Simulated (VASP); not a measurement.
Output of a VASP run:

File OSZICAR:
```
       N       E                     dE             d eps       ncg     rms          rms(c)
DAV:   1     0.639734542693E+02    0.63973E+02   -0.65856E+03  5162   0.787E+02
DAV:   2    -0.343651344873E+01   -0.67410E+02   -0.63457E+02  5447   0.194E+02
DAV:   3    -0.555764302106E+01   -0.21211E+01   -0.21169E+01  4987   0.369E+01
DAV:   4    -0.557321980792E+01   -0.15577E-01   -0.15575E-01  5232   0.350E+00
DAV:   5    -0.557342779376E+01   -0.20799E-03   -0.20798E-03  5032   0.396E-01    0.659E+00
DAV:   6    -0.539445120970E+01    0.17898E+00   -0.32088E-01  4639   0.775E+00    0.431E+00
DAV:   7    -0.538974365818E+01    0.47076E-02   -0.10550E-01  4522   0.258E+00    0.203E+00
DAV:   8    -0.538885129022E+01    0.89237E-03   -0.55293E-03  4697   0.902E-01    0.308E-01
DAV:   9    -0.538890802278E+01   -0.56733E-04   -0.69209E-04  4952   0.374E-01    0.438E-02
DAV:  10    -0.538896700631E+01   -0.58984E-04   -0.84521E-05  4587   0.930E-02    0.246E-02
DAV:  11    -0.538897456186E+01   -0.75556E-05   -0.72676E-06  4752   0.239E-02    0.353E-03
DAV:  12    -0.538897462194E+01   -0.60072E-07   -0.39910E-07  2996   0.783E-03
   1 F= -.53889746E+01 E0= -.53889746E+01  d E =-.162676E-32
```

### OUTCAR
```
------------------------ aborting loop because EDIFF is reached ----------------------------------------
  FORCE on cell =-STRESS in cart. coord.  units (eV):
  Direction    XX          YY          ZZ          XY          YZ          ZX
  --------------------------------------------------------------------------------------
  Total        0.4634857      0.3479355      0.3199362      0.0223619     -0.0015060      0.0034051
  in kB       17.4190601     13.0763664     12.0240783      0.8404222     -0.0566014      0.1279742
  external PRESSURE =      14.1731682 kB  Pullay stress =       0.0000000 kB
  volume of cell :       42.63
      direct lattice vectors                 reciprocal lattice vectors
     0.000000000  2.772665000  2.772665000    -0.180331919  0.180331919  0.180331919
     2.772665000  0.000000000  2.772665000     0.180331919 -0.180331919  0.180331919
     2.772665000  2.772665000  0.000000000     0.180331919  0.180331919 -0.180331919
  FREE ENERGIE OF THE ION-ELECTRON SYSTEM (eV)
  ---------------------------------------------------
  free  energy   TOTEN  =        -5.3889746219 eV

  energy  without entropy=       -5.3889746219  energy(sigma->0) =       -5.38897462
```
(Selected blocks of OUTCAR.)

**POSCAR**
```
AgCl
1
    0.0000000000     2.7726650000     2.7726650000
    2.7726650000     0.0000000000     2.7726650000
    2.7726650000     2.7726650000     0.0000000000
Ag Cl
1 1
Direct
 -0.0146730000   0.0133300000   0.0059400000
  0.5146730000   0.4866700000   0.4940600000
```

**Question.** Write an INCAR and KPOINTS that could have produced this output.

**Answer.** Several could match; the one computed here: the input of the run itself, PBE GGA, plane waves, VASP's PBE PAW potentials (set 64).

**KPOINTS**
```
Automatic mesh
0
Gamma
7 7 7
0 0 0
```

**INCAR**
```
# general
SYSTEM =AgCl
PREC   =Accurate
ENCUT  =300
LREAL  =F   # projection in real space or not
LASPH  =T

# electronic loop
EDIFF  =1E-6
NELM   =100
ALGO   =Normal   # blocked Davidson
LMAXMIX=4   # l cut-off of mixed one-centre charges

# smearing
ISMEAR =0   # Gaussian
SIGMA  =0.01   # width (eV)

# functional
GGA    =PE

# ions
ISIF   =2

# output
LWAVE  =F
LCHARG =F
```

POTCAR, in this order: Ag Cl (PBE.64 set). Program: vasp_std.

At this cut-off the stress carries a Pulay error, which pulls relaxed volumes low.

The structure comes from a computed database's AgCl entry; how it stands against other phases isn't given here. The cell was not relaxed at this level, atoms are displaced from their ideal sites.
